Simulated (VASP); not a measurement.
These are PBE GGA, VASP's PBE PAW potentials (set 64) (plane waves; VASP) values and carry that method's errors.

VASP input:

File POSCAR:
```
TiB2
1
    1.5155072911    -2.6249356539     0.0000000000
    1.5155072911     2.6249356539     0.0000000000
    0.0000000000     0.0000000000     3.2281552472
Ti B
1 2
Direct
  0.0000000000   0.0000000000   0.0000000000
  0.3333330000   0.6666670000   0.5000000000
  0.6666670000   0.3333330000   0.5000000000
```

**KPOINTS**
```
k-points along high-symmetry lines
10
Line-mode
Reciprocal
  0.000000   0.000000   0.000000 ! GAMMA
 -0.000000   0.500000   0.000000 ! M

 -0.000000   0.500000   0.000000 ! M
 -0.333333   0.666667   0.000000 ! K

 -0.333333   0.666667   0.000000 ! K
  0.000000   0.000000   0.000000 ! GAMMA

  0.000000   0.000000   0.000000 ! GAMMA
  0.000000   0.000000   0.500000 ! A

  0.000000   0.000000   0.500000 ! A
 -0.000000   0.500000   0.500000 ! L

 -0.000000   0.500000   0.500000 ! L
 -0.333333   0.666667   0.500000 ! H

 -0.333333   0.666667   0.500000 ! H
  0.000000   0.000000   0.500000 ! A

 -0.000000   0.500000   0.500000 ! L
 -0.000000   0.500000   0.000000 ! M

 -0.333333   0.666667   0.500000 ! H
 -0.333333   0.666667   0.000000 ! K
```

### INCAR
```
ALGO=Normal
EDIFF=1E-7
ENCUT=520
GGA=PE
ICHARG=11
ISMEAR=0
LASPH=.TRUE.
LCHARG=.FALSE.
LMAXMIX=4
LORBIT=11
LREAL=.FALSE.
LWAVE=.FALSE.
NELM=100
PREC=Accurate
SIGMA=0.05
SYSTEM=TiB2
```

POTCAR, in this order: Ti_sv B (PBE.64 set). Program: vasp_std. Read from the step before: CHGCAR.

The run wrote:

File OUTCAR:
```
 ion  position               nearest neighbor table
   1  0.000  0.000  0.000-   2 2.38   3 2.38   2 2.38   3 2.38   3 2.38   3 2.38   2 2.38   2 2.38
                             3 2.38   3 2.38   2 2.38   2 2.38
   2  0.333  0.667  0.500-   3 1.75   3 1.75   3 1.75   1 2.38   1 2.38   1 2.38   1 2.38   1 2.38
                             1 2.38
   3  0.667  0.333  0.500-   2 1.75   2 1.75   2 1.75   1 2.38   1 2.38   1 2.38   1 2.38   1 2.38
                             1 2.38
  LATTYP: Found a hexagonal cell.
 ALAT       =     3.0310146051
 C/A-ratio  =     1.0650411389
 Subroutine PRICEL returns:
 Original cell was already a primitive cell.
 Subroutine GETGRP returns: Found 24 space group operations
The static configuration has the point symmetry D_6h.
The dynamic configuration has the point symmetry D_6h.
 Subroutine INISYM returns: Found 24 space group operations
   k-points           NKPTS =     90   k-points in BZ     NKDIM =     90   number of bands    NBANDS=     13
   number of dos      NEDOS =    301   number of ions     NIONS =      3
   total plane-waves  NPLWV =  13824
   dimension x,y,z NGX =    24 NGY =   24 NGZ =   24
   dimension x,y,z NGXF=    48 NGYF=   48 NGZF=   48
   ions per type =               1   2
   PREC   = accura    normal or accurate (medium, high low for compatibility)
   ISTART =      0    job   : 0-new  1-cont  2-samecut
   ICHARG =     11    charge: 1-file 2-atom 10-const
   ISPIN  =      1    spin polarized calculation?
   LNONCOLLINEAR =      F non collinear calculations
   LSORBIT =      F    spin-orbit coupling
   INIWAV =      1    electr: 0-lowe 1-rand  2-diag
   ENCUT  =  520.0 eV  38.22 Ry    6.18 a.u.   5.64  5.64  6.00*2*pi/ulx,y,z
   NELM   =    100;   NELMIN=  2; NELMDL= -5     # of ELM steps
   EDIFF  = 0.1E-06   stopping-criterion for ELM
   LREAL  =      F    real-space projection
   NLSPLINE    = F    spline interpolate recip. space projectors
   LMAXMIX     =    4 max onsite mixed and CHGCAR
   VOSKOWN=      0    Vosko Wilk Nusair interpolation
   EDIFFG = 0.1E-05   stopping-criterion for IOM
   NSW    =      0    number of steps for IOM
   NBLOCK =      1;   KBLOCK =      1    inner block; outer block
   IBRION =     -1    ionic relax: 0-MD 1-quasi-New 2-CG
   NFREE  =      0    steps in history (QN), initial steepest desc. (CG)
   ISIF   =      2    stress and relaxation
   ISYM   =      2    0-nonsym 1-usesym 2-fastsym
   TEIN   =    0.0    initial temperature
   TEBEG  =    0.0;   TEEND  =   0.0 temperature during run
   SMASS  =  -3.00    Nose mass-parameter (am)
   PSTRESS=    0.0 pullay stress
   NELECT =      18.0000    total number of electrons
   EFERMI =   0.00;   METHOD = LEGACY
   ISMEAR =     0;   SIGMA  =   0.05  broadening in eV -4-tet -1-fermi 0-gaus
   IALGO  =     38    algorithm
   LDIAG  =      T    sub-space diagonalisation (order eigenvalues)
   IMIX   =      4    mixing-type and parameters
     AMIX     =   0.40;   BMIX     =  1.00
     AMIX_MAG =   1.60;   BMIX_MAG =  1.00
     AMIN     =   0.10
   GGA     = PE    functional components
   VOSKOWN =     0    Vosko Wilk Nusair interpolation
   LHFCALC =     F    Hartree Fock is set to
   LHFONE  =     F    Hartree Fock one center treatment
   AEXX    =    0.0000 exact exchange contribution
   IVDW    =     0    specifies the selected vdW correction
   LEPSILON=     F    determine dielectric tensor
   LRPA    =     F    only Hartree local field effects (RPA)
  energy-cutoff  :      520.00
  volume of cell :       25.68
      direct lattice vectors                 reciprocal lattice vectors
     1.515507291 -2.624935654  0.000000000     0.329922530 -0.190480860  0.000000000
     1.515507291  2.624935654  0.000000000     0.329922530  0.190480860  0.000000000
     0.000000000  0.000000000  3.228155247     0.000000000  0.000000000  0.309774445
 k-point     1 :   0.0000 0.0000 0.0000  plane waves:     721
 k-point     2 :   0.0000 0.0556 0.0000  plane waves:     705
 k-point     3 :   0.0000 0.1111 0.0000  plane waves:     693
 k-point     4 :   0.0000 0.1667 0.0000  plane waves:     696
 k-point     5 :   0.0000 0.2222 0.0000  plane waves:     694
...
```

### OSZICAR
```
       N       E                     dE             d eps       ncg     rms          rms(c)
DAV:   1     0.126659871698E+03    0.12666E+03   -0.96978E+03  2340   0.162E+03
DAV:   2    -0.144734034160E+02   -0.14113E+03   -0.13759E+03  2420   0.391E+02
DAV:   3    -0.232516757267E+02   -0.87783E+01   -0.85913E+01  3481   0.902E+01
DAV:   4    -0.234809387155E+02   -0.22926E+00   -0.22859E+00  2738   0.133E+01
DAV:   5    -0.234878793906E+02   -0.69407E-02   -0.69404E-02  3383   0.205E+00
DAV:   6    -0.234879579809E+02   -0.78590E-04   -0.78590E-04  2752   0.195E-01
DAV:   7    -0.234879598150E+02   -0.18340E-05   -0.18331E-05  3397   0.234E-02
DAV:   8    -0.234879598416E+02   -0.26664E-07   -0.26266E-07  2189   0.229E-03
   1 F= -.23487960E+02 E0= -.23487470E+02  d E =-.979340E-03
```

### OUTCAR
```
 val. band max:        9.9055075725   @ k =   0.0000   0.1111   0.5000

 cond. band min:       9.9695954870   @ k =   0.0000   0.0000   0.3889



 k-point     1 :       0.0000    0.0000    0.0000
  band No.  band energies     occupation
      1     -46.9682      2.00000
      2     -23.3232      2.00000
      3     -23.0045      2.00000
      4     -23.0045      2.00000
      5      -3.5150      2.00000
      6       7.3840      2.00000
      7       7.3840      2.00000
      8       7.6648      2.00000
      9       7.8785      2.00000
     10      11.8754      0.00000
     11      11.8755      0.00000
     12      13.6390      0.00000
     13      13.6390      0.00000

 k-point     2 :       0.0000    0.0556    0.0000
  band No.  band energies     occupation
      1     -46.9666      2.00000
      2     -23.3211      2.00000
      3     -23.0169      2.00000
      4     -23.0073      2.00000
      5      -3.4554      2.00000
      6       7.2091      2.00000
      7       7.3735      2.00000
      8       7.6158      2.00000
      9       7.9089      2.00000
     10      11.8576      0.00000
     11      11.9801      0.00000
     12      13.3749      0.00000
     13      13.4131      0.00000

 k-point     3 :       0.0000    0.1111    0.0000
  band No.  band energies     occupation
      1     -46.9619      2.00000
      2     -23.3151      2.00000
      3     -23.0527      2.00000
      4     -23.0154      2.00000
      5      -3.2785      2.00000
      6       6.7207      2.00000
      7       7.3384      2.00000
      8       7.4876      2.00000
      9       7.9946      2.00000
     10      11.8067      0.00000
     11      12.2662      0.00000
     12      12.8587      0.00000
     13      13.0142      0.00000

 k-point     4 :       0.0000    0.1667    0.0000
  band No.  band energies     occupation
      1     -46.9548      2.00000
      2     -23.3060      2.00000
      3     -23.1071      2.00000
      4     -23.0278      2.00000
...
```

The density is held fixed in this step, so its total energy and stress have no physical meaning.

The compound is TiB2 in the AlB2 type structure. It was relaxed first. TiB2 is a metal: the "val. band max" and "cond. band min" lines give only the highest filled and lowest empty states among the sampled k-points, and the space between them is no band gap.
